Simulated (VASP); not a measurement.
```
CaSn3
1.0
    4.74167     0.00000     0.00000
    0.00000     4.74167     0.00000
    0.00000     0.00000     4.74167
Ca Sn
1 3
Cartesian
  0.00000   0.00000   0.00000
  0.00000   2.37084   2.37084
  2.37084   0.00000   2.37084
  2.37084   2.37084   0.00000
```

Level of theory: PBEsol GGA, VASP's PBE PAW potentials (set 64) (plane waves; VASP). Run with 300 eV cut-off, 5×5×5 Γ-centred mesh, Fermi-Dirac smearing of 0.050 eV, potentials Ca_sv Sn_d.

Give the energies of bands 20 to 30 at the high-symmetry points, in eV from the Fermi level.

```csv
band,Γ,X,M,R
20,-10.43,-9.17,-7.88,-6.90
21,-4.96,-8.15,-7.37,-6.90
22,-4.96,-4.43,-7.37,-6.90
23,-2.81,-2.10,-4.18,-4.68
24,-2.81,-2.10,-0.65,-3.42
25,-2.81,-1.02,-0.65,-3.42
26,1.66,-0.14,-0.63,-3.42
27,2.15,-0.14,0.12,1.18
28,2.15,0.30,0.69,3.68
29,2.15,0.81,0.69,3.68
30,2.65,2.83,2.81,4.15
```

It has no gap at this level: it comes out as a metal or semimetal.

The structure comes from a computed database's CaSn3 entry (Pm-3m); how it stands against other phases isn't given here. The cell was not relaxed at this level.
